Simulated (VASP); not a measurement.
## AlCl2 with PBE + D3: from relaxation to properties

What structure does AlCl2 take at this level, and what are its properties? The steps: full relaxation (PBE + D3), second relaxation, single point with fields (PBE + D3), bands along the symmetry lines (PBE + D3), total and projected DOS (PBE + D3) and electric field gradients (PBE + D3). The cell is generated by rule, not measured, and may not be a known phase. Left out of this account: 2 further runs (elastic: elastic constants of a metal on too coarse a mesh; relaxation: a spoilt try).

Calculated with VASP 6.6.1; PBE with D3; plane waves and PAW (Al, Cl); invented cell.

## (1) The structure

Before any relaxation, the start is as follows. The structure is tetragonal, space group P4mm (No. 99). Conventional cell: a = 4.627 Å, b = 4.627 Å, c = 3.772 Å, α = 90.00°, β = 90.00°, γ = 90.00°. Nearest to Al lie 4 Cl at 2.39 Å. Nearest to Cl lie 2 Al at 2.39 Å. Farther neighbours and most contacts between anions are not listed.

As a file:

```cif
data_structure
_symmetry_space_group_name_H-M 'P4mm'
_symmetry_Int_Tables_number 99
_cell_length_a 4.6265
_cell_length_b 4.6265
_cell_length_c 3.7721
_cell_angle_alpha 90.000
_cell_angle_beta 90.000
_cell_angle_gamma 90.000
_cell_volume 80.74
loop_
_atom_site_label
_atom_site_type_symbol
_atom_site_symmetry_multiplicity
_atom_site_Wyckoff_symbol
_atom_site_fract_x
_atom_site_fract_y
_atom_site_fract_z
_atom_site_occupancy
Al1 Al 1 a 0.00000 0.00000 0.52103 1
Cl1 Cl 2 c 0.50000 0.00000 0.36202 1
```

## (2) Full relaxation (PBE + D3)

The start need not lie at this functional's minimum. ISIF = 3 frees volume, shape and positions, and EDIFFG sets the threshold on forces and stress at which the search stops. PBE, the usual starting point, adds the gradient of the density. A dispersion term adds the long-range attraction that semilocal functionals lack. D3 makes the C6 coefficients depend on coordination; zero damping switches the term off at short range.

Input file INCAR:

```
SYSTEM = AlCl2
PREC = Accurate
ENCUT = 400
EDIFF = 1E-06
NELM = 100
ISMEAR = 0
SIGMA = 0.05
LREAL = .FALSE.
ALGO = Normal
GGA = PE
IVDW = 11
LORBIT = 11
LWAVE = .FALSE.
LCHARG = .FALSE.
IBRION = 2
NSW = 60
ISIF = 3
EDIFFG = -0.01
```

Input file POSCAR:

```
AlCl2
1.0
    4.6265386000      0.0000000000      0.0000000000
    0.0000000000      4.6265386000      0.0000000000
    0.0000000000      0.0000000000      3.7721067700
Al Cl
1 2
Direct
    0.0000000000      0.0000000000      0.5210344500
    0.5000000000      0.0000000000      0.3620176100
    0.0000000000      0.5000000000      0.3620176100
```

Input file KPOINTS:

```
Automatic mesh
0
Gamma
4 4 5
0 0 0
```

The projector-augmented-wave data sets are Al and Cl (PBE family, release 64).

The run is started by

```
$ mpirun -np 1 vasp_std
```

The log of the run:

```text
[banner, memory and clock lines left out]
running    1 mpi-ranks, on    1 nodes
 distrk:  each k-point on    1 cores,    1 groups
 distr:  one band on    1 cores,    1 groups

 POSCAR found type information on POSCAR AlCl
 POSCAR found :  2 types and       3 ions
 LDA part: xc-table for (Slater+PW92), standard interpolation
 POSCAR, INCAR and KPOINTS ok, starting setup
 FFT: planning ... GRIDC
 FFT: planning ... GRID_SOFT
 FFT: planning ... GRID
 WAVECAR not read
 entering main loop
       N       E                     dE             d eps       ncg     rms          rms(c)
DAV:   1     0.909711130875E+02    0.90971E+02   -0.58855E+03   432   0.912E+02
DAV:   2    -0.200349695539E+01   -0.92975E+02   -0.87573E+02   620   0.185E+02
DAV:   3    -0.986907645485E+01   -0.78656E+01   -0.78238E+01   532   0.645E+01
DAV:   4    -0.998366207688E+01   -0.11459E+00   -0.11452E+00   544   0.948E+00
DAV:   5    -0.998648864830E+01   -0.28266E-02   -0.28263E-02   544   0.147E+00    0.821E+00
DAV:   6    -0.962774537704E+01    0.35874E+00   -0.61614E-01   492   0.491E+00    0.489E+00
DAV:   7    -0.958842777965E+01    0.39318E-01   -0.20863E-01   516   0.278E+00    0.148E+00
DAV:   8    -0.958667168447E+01    0.17561E-02   -0.23204E-02   516   0.105E+00    0.142E-01
DAV:   9    -0.958666221292E+01    0.94715E-05   -0.18317E-03   532   0.306E-01    0.726E-02
DAV:  10    -0.958669885530E+01   -0.36642E-04   -0.11846E-04   532   0.853E-02    0.200E-02
DAV:  11    -0.958672297372E+01   -0.24118E-04   -0.33531E-05   484   0.459E-02    0.108E-02
DAV:  12    -0.958672447166E+01   -0.14979E-05   -0.36650E-06   548   0.139E-02    0.304E-03
DAV:  13    -0.958672424464E+01    0.22702E-06   -0.17583E-07   308   0.355E-03
   1 F= -.99362766E+01 E0= -.99354725E+01  d E =-.993628E+01
 curvature:   0.00 expect dE= 0.000E+00 dE for cont linesearch  0.000E+00
 trial: gam= 0.00000 g(F)=  0.149E-02 g(S)=  0.324E-01 ort = 0.000E+00 (trialstep = 0.100E+01)
 search vector abs. value=  0.339E-01
 bond charge predicted
       N       E                     dE             d eps       ncg     rms          rms(c)
DAV:   1    -0.968561992895E+01   -0.98895E-01   -0.27698E+00   432   0.119E+01    0.135E+00
DAV:   2    -0.962629719772E+01    0.59323E-01   -0.91163E-02   492   0.228E+00    0.579E-01
DAV:   3    -0.961102769834E+01    0.15269E-01   -0.48307E-02   516   0.141E+00    0.335E-01
DAV:   4    -0.961019746784E+01    0.83023E-03   -0.25719E-03   496   0.384E-01    0.114E-01
DAV:   5    -0.961001186353E+01    0.18560E-03   -0.85815E-04   528   0.192E-01    0.477E-02
DAV:   6    -0.961002733538E+01   -0.15472E-04   -0.35149E-05   472   0.487E-02    0.164E-02
DAV:   7    -0.961003327482E+01   -0.59394E-05   -0.71818E-06   472   0.214E-02    0.578E-03
DAV:   8    -0.961003317148E+01    0.10334E-06   -0.30731E-07   308   0.447E-03
   2 F= -.99688259E+01 E0= -.99680730E+01  d E =-.325493E-01
[... from here on, the cycles between the ionic steps are left out ...]
   3 F= -.10032772E+02 E0= -.10032045E+02  d E =-.964958E-01
   4 F= -.10033831E+02 E0= -.10033103E+02  d E =-.975542E-01
   5 F= -.10034705E+02 E0= -.10033977E+02  d E =-.984283E-01
   6 F= -.10036048E+02 E0= -.10035320E+02  d E =-.134273E-02
   7 F= -.10037392E+02 E0= -.10036664E+02  d E =-.268686E-02
   8 F= -.10039506E+02 E0= -.10038778E+02  d E =-.211382E-02
   9 F= -.10044167E+02 E0= -.10043439E+02  d E =-.677524E-02
  10 F= -.10047455E+02 E0= -.10046598E+02  d E =-.100637E-01
  11 F= -.10047415E+02 E0= -.10046640E+02  d E =0.400072E-04
  12 F= -.10047847E+02 E0= -.10047026E+02  d E =-.391448E-03
  13 F= -.10047509E+02 E0= -.10046699E+02  d E =0.337594E-03
 trial-energy change:    0.000338  1 .order    0.000348   -0.000910    0.001605
 step:   1.3460(harm=  1.3254)  dis= 0.00229  next Energy=   -10.048015 (dE=-0.168E-03)
 bond charge predicted
       N       E                     dE             d eps       ncg     rms          rms(c)
DAV:   1    -0.965980713606E+01   -0.49443E-02   -0.22520E-01   444   0.336E+00    0.300E-01
DAV:   2    -0.965749427071E+01    0.23129E-02   -0.69294E-03   524   0.714E-01    0.147E-01
DAV:   3    -0.965647288299E+01    0.10214E-02   -0.17562E-03   516   0.285E-01    0.558E-02
DAV:   4    -0.965642057759E+01    0.52305E-04   -0.10232E-04   588   0.772E-02    0.283E-02
DAV:   5    -0.965641576650E+01    0.48111E-05   -0.15011E-05   492   0.270E-02    0.690E-03
DAV:   6    -0.965641616804E+01   -0.40154E-06   -0.13698E-06   312   0.928E-03
  14 F= -.10048013E+02 E0= -.10047196E+02  d E =-.166554E-03
 curvature:  -1.99 expect dE=-0.221E-04 dE for cont linesearch -0.307E-07
 trial: gam= 0.00291 g(F)=  0.288E-05 g(S)=  0.822E-05 ort = 0.339E-05 (trialstep = 0.320E+01)
 search vector abs. value=  0.111E-04
 reached required accuracy - stopping structural energy minimisation
```

Wall time 1.7 min (1 MPI rank of AMD EPYC 7R43, shared host); peak memory 0.13 GiB.

The logs omit lines about the potential files and the build; timing stands in the text.

Parts of OUTCAR (step 2):

```text
ion  position               nearest neighbor table
   1  0.000  0.000  0.521-   2 2.39   3 2.39   3 2.39   2 2.39
   2  0.500  0.000  0.362-   1 2.39   1 2.39
   3  0.000  0.500  0.362-   1 2.39   1 2.39

  LATTYP: Found a simple tetragonal cell.
 ALAT       =     4.6265386000
 C/A-ratio  =     0.8153194204

 Subroutine GETGRP returns: Found  8 space group operations
 (whereof  8 operations were pure point group operations)

The static configuration has the point symmetry C_4v.

 Found     18 irreducible k-points:

   k-points           NKPTS =     18   k-points in BZ     NKDIM =     18   number of bands    NBANDS=     12

   dimension x,y,z NGX =    30 NGY =   30 NGZ =   28
   dimension x,y,z NGXF=    60 NGYF=   60 NGZF=   56

   ENCUT  =  400.0 eV  29.40 Ry    5.42 a.u.   7.54  7.54  6.15*2*pi/ulx,y,z

   NELECT =      17.0000    total number of electrons

 k-points in reciprocal lattice and weights: Automatic mesh
   0.00000000  0.00000000  0.00000000       0.013
   0.25000000  0.00000000  0.00000000       0.050
   0.50000000  0.00000000  0.00000000       0.025
   0.25000000  0.25000000  0.00000000       0.050
   0.50000000  0.25000000  0.00000000       0.050
   0.50000000  0.50000000  0.00000000       0.013
   0.00000000  0.00000000  0.20000000       0.025
   0.25000000  0.00000000  0.20000000       0.100
   0.50000000  0.00000000  0.20000000       0.050
[...]
0.50000000  0.25000000  0.40000000       0.100
   0.50000000  0.50000000  0.40000000       0.025

 Edisp (eV)   -0.39265

 average (electrostatic) potential at core
       1 -78.8149       2 -93.2654       3 -93.2654

 E-fermi :   3.0407

 k-point     1 :       0.0000    0.0000    0.0000
  band No.  band energies     occupation
    ...
      5      -0.1834      2.00000
      6       0.0386      2.00000
      7       0.0386      2.00000
      8       0.2540      2.00000
      9       0.8137      2.00000
     10       7.2920      0.00000
     11       8.5789      0.00000
     12       9.5124      0.00000

 k-point     2 :       0.2500    0.0000    0.0000
  band No.  band energies     occupation
    ...
      5      -0.5995      2.00000
      6      -0.3282      2.00000
      7       0.0993      2.00000
      8       0.6973      2.00000
      9       1.6861      2.00000
     10       7.7911      0.00000
     11       9.1890      0.00000
     12       9.4028      0.00000

 k-point     3 :       0.5000    0.0000    0.0000
  band No.  band energies     occupation
    ...
      4      -3.1780      2.00000
      5      -0.8240      2.00000
      6      -0.7019      2.00000
      7       0.3722      2.00000
      8       0.4340      2.00000
      9       3.1797      0.00008
     10       7.4051      0.00000
     11       8.7888      0.00000
     12       9.3571      0.00000

 Edisp (eV)   -0.39160

  Total       0.00954     0.00954     0.01814     0.00000     0.00000     0.00000
  in kB       0.20691     0.20691     0.39344     0.00000     0.00000     0.00000
  external pressure =        0.27 kB  Pullay stress =        0.00 kB

  energy-cutoff  :      400.00
  volume of cell :       73.87
      direct lattice vectors                 reciprocal lattice vectors
     4.678617551  0.000000000  0.000000000     0.213738351  0.000000000  0.000000000
     0.000000000  4.678617551  0.000000000     0.000000000  0.213738351  0.000000000
     0.000000000 -0.000000000  3.374564472     0.000000000 -0.000000000  0.296334537

 POSITION                                       TOTAL-FORCE (eV/Angst)
 -----------------------------------------------------------------------------------
      0.00000     -0.00000      1.58895         0.000000      0.000000     -0.006312
      2.33931     -0.00000      1.30631         0.000000     -0.000000      0.003156
      0.00000      2.33931      1.30631         0.000000     -0.000000      0.003156
 -----------------------------------------------------------------------------------
    total drift:                                0.000000      0.000000      0.000885

  FREE ENERGIE OF THE ION-ELECTRON SYSTEM (eV)
  ---------------------------------------------------
  free  energy   TOTEN  =       -10.0480134332 eV

  energy  without entropy=      -10.0463789534  energy(sigma->0) =      -10.04719619

 reached required accuracy - stopping structural energy minimisation

 total charge
# of ion       s       p       d       tot
------------------------------------------
    1        0.415   0.252   0.000   0.667
    2        1.604   3.534   0.000   5.139
    3        1.604   3.534   0.000   5.139
--------------------------------------------------
tot          3.623   7.321   0.000  10.944

[... 3 further parts left out ...]
```

CONTCAR:

```
AlCl2
   1.00000000000000
     4.6786175514610937    0.0000000000000000    0.0000000000000000
     0.0000000000000000    4.6786175514610937    0.0000000000000000
     0.0000000000000000   -0.0000000000000000    3.3745644722887471
  Al              Cl
     1     2
Direct
     0.0000000000000000    0.0000000000000000    0.4708600666692430
     0.5000000000000000    0.0000000000000000    0.3871048016653819
     0.0000000000000000    0.5000000000000000    0.3871048016653819
```

This run has no spin polarisation. Its electron count is odd, so without a moment it is a metal by construction. The k-mesh is coarse for a metal. After so large a change of volume the plane waves of the start cell no longer fit, so the final stress carries a basis-set error. The run keeps the 8 symmetry operations of its start, so it cannot find a distortion of lower symmetry.

Relaxation path:

| step | energy less that of the first step (eV) | largest force (eV/Å) | pressure (GPa) | volume (Å³) |
| --- | --- | --- | --- | --- |
| 1 | 0.0000 | 0.1434 | -0.78 | 80.74 |
| 2 | -0.0325 | 0.1411 | -0.81 | 79.20 |
| 3 | -0.0965 | 0.1547 | -0.58 | 74.51 |
| 4 | -0.0976 | 0.1601 | -0.38 | 73.14 |
| 5 | -0.0984 | 0.1583 | -0.48 | 73.71 |
| 6 | -0.0998 | 0.0790 | 0.75 | 72.04 |
| 7 | -0.1011 | 0.1122 | 0.23 | 72.73 |
| 8 | -0.1032 | 0.0969 | 0.20 | 72.90 |
| 9 | -0.1079 | 0.0589 | 0.08 | 73.41 |
| 10 | -0.1112 | 0.0149 | -0.17 | 74.46 |
| 11 | -0.1111 | 0.0077 | 0.34 | 73.45 |
| 12 | -0.1116 | 0.0036 | 0.08 | 73.96 |
| 13 | -0.1112 | 0.0106 | -0.05 | 73.70 |
| 14 | -0.1117 | 0.0063 | 0.03 | 73.87 |

| conventional cell, symmetrised | before | after | change |
| --- | --- | --- | --- |
| a (Å) | 4.627 | 4.679 | +1.1 % |
| b (Å) | 4.627 | 4.679 | +1.1 % |
| c (Å) | 3.772 | 3.375 | -10.5 % |
| volume (Å³/atom) | 26.91 | 24.62 | -8.5 % |

The atoms that moved most (Å, as changes of fractional coordinates times the final cell):

| atom | dx | dy | dz | length |
| --- | --- | --- | --- | --- |
| Al1 | 0.000 | 0.000 | -0.169 | 0.169 |
| Cl2 | 0.000 | 0.000 | 0.085 | 0.085 |
| Cl3 | 0.000 | 0.000 | 0.085 | 0.085 |

The relaxed structure:

```cif
data_structure
_symmetry_space_group_name_H-M 'P 1'
_symmetry_Int_Tables_number 1
_cell_length_a 4.6786
_cell_length_b 4.6786
_cell_length_c 3.3746
_cell_angle_alpha 90.000
_cell_angle_beta 90.000
_cell_angle_gamma 90.000
_cell_volume 73.87
loop_
_atom_site_label
_atom_site_type_symbol
_atom_site_fract_x
_atom_site_fract_y
_atom_site_fract_z
_atom_site_occupancy
Al1 Al 0.00000 0.00000 0.47086 1
Cl2 Cl 0.50000 0.00000 0.38710 1
Cl3 Cl 0.00000 0.50000 0.38710 1
```

Numbers from this step:

| Quantity | Value |
| --- | --- |
| electrons | 17 |
| bands | 12 |
| irreducible k-points | 18 |
| symmetry operations | 8 |
| free energy (TOTEN) | -10.05 eV |
| energy at zero smearing | -10.05 eV |
| Fermi energy | 3.041 eV |
| pressure | 0.02691 GPa |
| metallic | yes |
| SCF cycles over all ionic steps | 103 |

It ends with a largest force of 0.006 eV/Å and a pressure of 0.03 GPa.

(Part 1 of 3 ends here.)

[Lines on the potential files, build, host, timing and source positions are cut from VASP's logs without a mark.]

[Logs are printed without paths, hosts, clocks, repeated set-up lines and the standing remarks that a program may print on its own settings, such as how far it seeks lower states.]

[Hosts, paths, dates, database ids (printed as entryN), source tags and the programs' standing remarks are cut or masked in the printed files.]

[A measured line is paired with the nearest computed mode of its activity, which favours agreement.]

[In band tables of VASP the shares of atoms and orbitals are scaled to a sum of 1 inside the atoms' spheres.]
